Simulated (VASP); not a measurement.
A convergence study with VASP on ZnS (zinc blende): a few settings are varied, all else stays as given below, so the limit is that of these other settings. The cell's lengths are 1 % over those of the tabulated start and one atom is moved, so it is off equilibrium.

```
CELL_PARAMETERS angstrom
      0.00000     2.73205     2.73205
      2.73205     0.00000     2.73205
      2.73205     2.73205     0.00000
ATOMIC_POSITIONS crystal
  Zn 0.00000 0.00000 0.00000
  S  0.23891 0.26109 0.26109
```

Level of theory: PBE GGA, VASP's PBE PAW potentials (set 64) (plane waves; VASP). The last row used: 550 eV cut-off, 7×7×7 Γ-centred mesh, Gaussian smearing of 0.050 eV, potentials Zn S.

```
setting                      E (eV/atom)  pressure (GPa)  electronic steps
---------------------------  -----------  --------------  ----------------
ALGO = Normal, EDIFF = 1E-2      -3.4205           -0.52                 8
ALGO = Normal, EDIFF = 1E-3      -3.4206           -0.32                 8
ALGO = Normal, EDIFF = 1E-4      -3.4208           -0.59                11
ALGO = Normal, EDIFF = 1E-5      -3.4208           -0.46                12
ALGO = Normal, EDIFF = 1E-6      -3.4208           -0.52                13
ALGO = Normal, EDIFF = 1E-7      -3.4208           -0.51                14
ALGO = Normal, EDIFF = 1E-8      -3.4208           -0.51                14
ALGO = Normal, EDIFF = 1E-9      -3.4208           -0.51                18
ALGO = Fast, EDIFF = 1E-2        -3.4210            7.83                 8
ALGO = Fast, EDIFF = 1E-3        -3.4207            1.47                10
ALGO = Fast, EDIFF = 1E-4        -3.4208           -0.23                12
ALGO = Fast, EDIFF = 1E-5        -3.4208           -0.35                13
ALGO = Fast, EDIFF = 1E-6        -3.4208           -0.41                15
ALGO = Fast, EDIFF = 1E-7        -3.4208           -0.50                17
ALGO = Fast, EDIFF = 1E-8        -3.4208           -0.49                19
ALGO = Fast, EDIFF = 1E-9        -3.4208           -0.51                23
ALGO = All, EDIFF = 1E-2         -3.4202           -0.74                10
ALGO = All, EDIFF = 1E-3         -3.4208           -0.37                12
ALGO = All, EDIFF = 1E-4         -3.4208           -0.50                13
ALGO = All, EDIFF = 1E-5         -3.4208           -0.54                14
ALGO = All, EDIFF = 1E-6         -3.4208           -0.48                15
ALGO = All, EDIFF = 1E-7         -3.4208           -0.51                18
ALGO = All, EDIFF = 1E-8         -3.4208           -0.51                20
ALGO = All, EDIFF = 1E-9         -3.4208           -0.51                22
```

Left out are rungs that failed or repeat a setting and relaxations that didn't move; long series are thinned to 24 rows.

The compound is ZnS in the zinc blende structure. The cell was not relaxed at this level, it is distorted from the ideal structure.
